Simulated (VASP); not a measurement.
Calculation: PBEsol GGA, VASP's PBE PAW potentials (set 64) (plane waves; VASP).

A VASP calculation is set up with these files.

File POSCAR:
```
MgI2
1
    1.9114357134    -3.3107023276     0.0000000000
    1.9114357134     3.3107023276     0.0000000000
    0.0000000000    -0.0000000000     6.1536759384
Mg I
1 2
Direct
  0.0000000000   0.0000000000   0.0000000000
  0.3333330000   0.6666670000   0.2713096146
  0.6666670000   0.3333330000   0.7286903854
```

KPOINTS:
```
Automatic mesh
0
Gamma
7 7 4
0 0 0
```

### INCAR
```
ALGO = Normal
EDIFF = 1E-6
EDIFFG = -0.02
ENCUT = 500
GGA = PS
IBRION = 2
ISIF = 3
ISMEAR = 0
LASPH = .TRUE.
LCHARG = .FALSE.
LMAXMIX = 4
LREAL = .FALSE.
LWAVE = .FALSE.
NELM = 100
NSW = 40
PREC = Accurate
PSTRESS = 100
SIGMA = 0.05
SYSTEM = MgI2
```

POTCAR, in this order: Mg I (PBE.64 set). Program: vasp_std.

Without a dispersion term in the relaxation, distances and binding between the weakly bound layers, chains or molecules are unreliable, and so is what depends on them.

Problem. Estimate the energy per atom (σ→0), without the pressure–volume term.

Solution. 
```json
{
 "energy per atom (σ→0)": "-2.626 eV/atom"
}
```

### OSZICAR
```
...
DAV:   5    -0.798277556105E+01   -0.21435E-02   -0.21435E-02   824   0.118E+00    0.636E+00
DAV:   6    -0.790068855136E+01    0.82087E-01   -0.84556E-02   764   0.168E+00    0.387E+00
DAV:   7    -0.787912608516E+01    0.21562E-01   -0.10515E-01   756   0.188E+00    0.569E-01
DAV:   8    -0.787763988651E+01    0.14862E-02   -0.79783E-03   756   0.565E-01    0.157E-01
DAV:   9    -0.787765326063E+01   -0.13374E-04   -0.19769E-04   840   0.119E-01    0.653E-02
DAV:  10    -0.787765452488E+01   -0.12643E-05   -0.88370E-06   776   0.228E-02    0.398E-02
DAV:  11    -0.787765420350E+01    0.32138E-06   -0.44890E-06   808   0.143E-02
   1 F= -.30165619E+01 E0= -.30165619E+01  d E =-.301656E+01
```

The compound is MgI2 in the 1T layered structure. It was relaxed first under an external pressure of 10 GPa. With PSTRESS set, F and E0 in the last line of OSZICAR include the pressure–volume term, so they are enthalpies of the cell; the energy itself is in the last DAV line.
